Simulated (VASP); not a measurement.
A convergence study with VASP on ZnS (space group no. 186 when undisturbed): a few settings are varied, all else stays as given below, so the limit is that of these other settings. One atom is moved off its site, so that forces are finite.

```
ZnS
1.0
    1.90045    -3.29168     0.00000
    1.90045     3.29168     0.00000
    0.00000     0.00000     6.22870
Zn S
2 2
Direct
  0.66667   0.33333   0.50803
  0.33333   0.66667   0.00000
  0.66667   0.33333   0.87500
  0.33333   0.66667   0.37500
```

Level of theory: PBEsol GGA, VASP's PBE PAW potentials (set 64) (plane waves; VASP). The last row used: 300 eV cut-off, 16×16×9 Γ-centred mesh shifted by (0.5, 0.5, 0.5), Fermi-Dirac smearing of 0.020 eV, potentials Zn S.

```json
[
 {"setting": "2×2×1 mesh", "E (eV/atom)": "-3.8242", "pressure (GPa)": "-1.76", "irreducible k-points": "2"},
 {"setting": "3×3×2 mesh", "E (eV/atom)": "-3.8042", "pressure (GPa)": "-1.32", "irreducible k-points": "6"},
 {"setting": "4×4×2 mesh", "E (eV/atom)": "-3.7900", "pressure (GPa)": "-1.15", "irreducible k-points": "10"},
 {"setting": "4×4×3 mesh", "E (eV/atom)": "-3.7912", "pressure (GPa)": "-1.19", "irreducible k-points": "16"},
 {"setting": "5×5×3 mesh", "E (eV/atom)": "-3.7881", "pressure (GPa)": "-1.14", "irreducible k-points": "24"},
 {"setting": "6×6×3 mesh", "E (eV/atom)": "-3.7873", "pressure (GPa)": "-1.10", "irreducible k-points": "33"},
 {"setting": "6×6×4 mesh", "E (eV/atom)": "-3.7868", "pressure (GPa)": "-1.09", "irreducible k-points": "42"},
 {"setting": "7×7×4 mesh", "E (eV/atom)": "-3.7866", "pressure (GPa)": "-1.07", "irreducible k-points": "56"},
 {"setting": "8×8×4 mesh", "E (eV/atom)": "-3.7866", "pressure (GPa)": "-1.08", "irreducible k-points": "72"},
 {"setting": "9×9×5 mesh", "E (eV/atom)": "-3.7866", "pressure (GPa)": "-1.11", "irreducible k-points": "115"},
 {"setting": "10×10×5 mesh", "E (eV/atom)": "-3.7866", "pressure (GPa)": "-1.09", "irreducible k-points": "140"},
 {"setting": "11×11×6 mesh", "E (eV/atom)": "-3.7865", "pressure (GPa)": "-1.09", "irreducible k-points": "198"},
 {"setting": "12×12×6 mesh", "E (eV/atom)": "-3.7865", "pressure (GPa)": "-1.10", "irreducible k-points": "234"},
 {"setting": "13×13×7 mesh", "E (eV/atom)": "-3.7865", "pressure (GPa)": "-1.10", "irreducible k-points": "322"},
 {"setting": "14×14×8 mesh", "E (eV/atom)": "-3.7865", "pressure (GPa)": "-1.09", "irreducible k-points": "420"},
 {"setting": "16×16×9 mesh", "E (eV/atom)": "-3.7865", "pressure (GPa)": "-1.09", "irreducible k-points": "616"}
]
```

Left out are rungs that failed or repeat a setting and relaxations that didn't move; long series are thinned to 24 rows.

The structure is a typed ZnS crystal (space group no. 186). The cell was not relaxed at this level, it is distorted from the ideal structure.
